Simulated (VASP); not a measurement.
Output of a VASP run:

File OSZICAR:
```
       N       E                     dE             d eps       ncg     rms          rms(c)
DAV:   1     0.141360544792E+03    0.14136E+03   -0.15400E+04  3248   0.967E+02
DAV:   2    -0.637395917616E+02   -0.20510E+03   -0.19323E+03  3786   0.303E+02
DAV:   3    -0.817201272716E+02   -0.17981E+02   -0.17350E+02  4336   0.702E+01
DAV:   4    -0.823016070426E+02   -0.58148E+00   -0.57728E+00  4192   0.143E+01
DAV:   5    -0.823187116629E+02   -0.17105E-01   -0.17065E-01  4264   0.204E+00    0.590E+01
DAV:   6    -0.792017483574E+02    0.31170E+01   -0.13221E+01  4844   0.182E+01    0.223E+01
DAV:   7    -0.786824910000E+02    0.51926E+00   -0.96119E-01  3838   0.545E+00    0.130E+01
DAV:   8    -0.786052622269E+02    0.77229E-01   -0.13645E-01  4144   0.182E+00    0.442E+00
DAV:   9    -0.785946981247E+02    0.10564E-01   -0.28264E-02  4840   0.955E-01    0.564E-01
DAV:  10    -0.785930104977E+02    0.16876E-02   -0.62535E-03  3944   0.397E-01    0.244E-01
DAV:  11    -0.785930509924E+02   -0.40495E-04   -0.63126E-04  4024   0.170E-01    0.477E-02
DAV:  12    -0.785930430137E+02    0.79787E-05   -0.15420E-05  4200   0.246E-02    0.269E-02
DAV:  13    -0.785930379818E+02    0.50319E-05   -0.82457E-06  4056   0.154E-02    0.116E-02
DAV:  14    -0.785930378681E+02    0.11369E-06   -0.12865E-06  2568   0.725E-03
   1 F= -.78593038E+02 E0= -.78593038E+02  d E =-.717374E-32  mag=     0.0000    -0.0000     0.0000
```

**OUTCAR**
```
------------------------ aborting loop because EDIFF is reached ----------------------------------------
  FORCE on cell =-STRESS in cart. coord.  units (eV):
  Direction    XX          YY          ZZ          XY          YZ          ZX
  --------------------------------------------------------------------------------------
  Total       -4.8493205     -4.8493205     -4.8493205     -0.0000000     -0.0000000      0.0000000
  in kB      -71.7682064    -71.7682064    -71.7682064     -0.0000000     -0.0000000      0.0000000
  external PRESSURE =     -71.7682064 kB  Pullay stress =       0.0000000 kB
  volume of cell :      108.26
      direct lattice vectors                 reciprocal lattice vectors
     4.765990000  0.000000000  0.000000000     0.209819995  0.000000000  0.000000000
     0.000000000  4.765990000  0.000000000     0.000000000  0.209819995  0.000000000
     0.000000000  0.000000000  4.765990000     0.000000000  0.000000000  0.209819995
 POSITION                                       TOTAL-FORCE (eV/Angst)
 -----------------------------------------------------------------------------------
      0.78524      1.59775      3.16824         0.002748     -0.002748      0.002748
      1.59775      3.16824      0.78524        -0.002748      0.002748      0.002748
      3.16824      0.78524      1.59775         0.002748      0.002748     -0.002748
      3.98075      3.98075      3.98075        -0.002748     -0.002748     -0.002748
      4.18058      2.96840      1.79759         0.017036     -0.017036      0.017036
      2.96840      1.79759      4.18058        -0.017036      0.017036      0.017036
      1.79759      4.18058      2.96840         0.017036      0.017036     -0.017036
      0.58541      0.58541      0.58541        -0.017036     -0.017036     -0.017036
 -----------------------------------------------------------------------------------
    total drift:                                0.000000      0.000000      0.000000
  FREE ENERGIE OF THE ION-ELECTRON SYSTEM (eV)
  ---------------------------------------------------
  free  energy   TOTEN  =       -78.5930378681 eV

  energy  without entropy=      -78.5930378681  energy(sigma->0) =      -78.59303787

 total charge

# of ion       s       p       d       tot
------------------------------------------
    1        0.737   0.898   0.000   1.635
    2        0.737   0.898   0.000   1.635
    3        0.737   0.898   0.000   1.635
    4        0.737   0.898   0.000   1.635
    5        0.574   0.719   6.549   7.842
    6        0.574   0.719   6.549   7.842
    7        0.574   0.719   6.549   7.842
    8        0.574   0.719   6.549   7.842
--------------------------------------------------
tot          5.245   6.468  26.196  37.909

 magnetization (x)

# of ion       s       p       d       tot
------------------------------------------
    1       -0.000   0.000   0.000   0.000
    2        0.000  -0.000   0.000  -0.000
    3       -0.000   0.000   0.000   0.000
    4        0.000  -0.000   0.000  -0.000
    5        0.000   0.000   0.000   0.000
    6       -0.000  -0.000  -0.000  -0.000
    7        0.000   0.000   0.000   0.000
    8       -0.000  -0.000  -0.000  -0.000
--------------------------------------------------
tot         -0.000  -0.000   0.000   0.000

 magnetization (y)

# of ion       s       p       d       tot
------------------------------------------
    1        0.000  -0.000   0.000  -0.000
    2       -0.000   0.000   0.000   0.000
    3       -0.000   0.000   0.000   0.000
    4        0.000  -0.000   0.000  -0.000
    5       -0.000  -0.000  -0.000  -0.000
    6        0.000   0.000   0.000   0.000
...
```
(Selected blocks of OUTCAR.)

### POSCAR
```
SiOs
1
    4.7659900000     0.0000000000     0.0000000000
    0.0000000000     4.7659900000     0.0000000000
    0.0000000000     0.0000000000     4.7659900000
Si Os
4 4
Direct
  0.1647600000   0.3352400000   0.6647600000
  0.3352400000   0.6647600000   0.1647600000
  0.6647600000   0.1647600000   0.3352400000
  0.8352400000   0.8352400000   0.8352400000
  0.8771700000   0.6228300000   0.3771700000
  0.6228300000   0.3771700000   0.8771700000
  0.3771700000   0.8771700000   0.6228300000
  0.1228300000   0.1228300000   0.1228300000
```

Problem. Reconstruct the remaining input files.

Solution. Several could match; the one computed here: the input of the run itself, LDA (Ceperley-Alder, Perdew-Zunger) with spin-orbit coupling, plane waves, VASP's LDA PAW potentials (set 64).

**KPOINTS**
```
Automatic mesh
0
Gamma
6 6 6
0 0 0
```

### INCAR
```
ALGO = Normal
EDIFF = 1E-6
ENCUT = 300
GGA_COMPAT = .FALSE.
ISIF = 2
ISMEAR = 0
LASPH = .TRUE.
LCHARG = .FALSE.
LMAXMIX = 6
LNONCOLLINEAR = .TRUE.
LORBIT = 11
LREAL = .FALSE.
LSORBIT = .TRUE.
LWAVE = .FALSE.
MAGMOM = 24*0.0
NELM = 100
PREC = Accurate
SIGMA = 0.01
SYSTEM = SiOs
```

POTCAR, in this order: Si Os (LDA.64 set). Program: vasp_ncl.

At this cut-off the stress carries a Pulay error, which pulls relaxed volumes low.

The structure comes from a computed database's SiOs entry; how it stands against other phases isn't given here. The cell was not relaxed at this level. The run is one of a series of settings (GGA_COMPAT = .FALSE., LNONCOLLINEAR = .TRUE., LSORBIT = .TRUE., MAGMOM = 0.0 0.0 0.0 0.0 0.0 0.0 0.0 0.0 0.0 0.0 0.0 0.0 0.0 0.0 0.0 0.0 0.0 0.0 0.0 0.0 0.0 0.0 0.0 0.0, program vasp_ncl against the base run), some of them coarse on purpose.
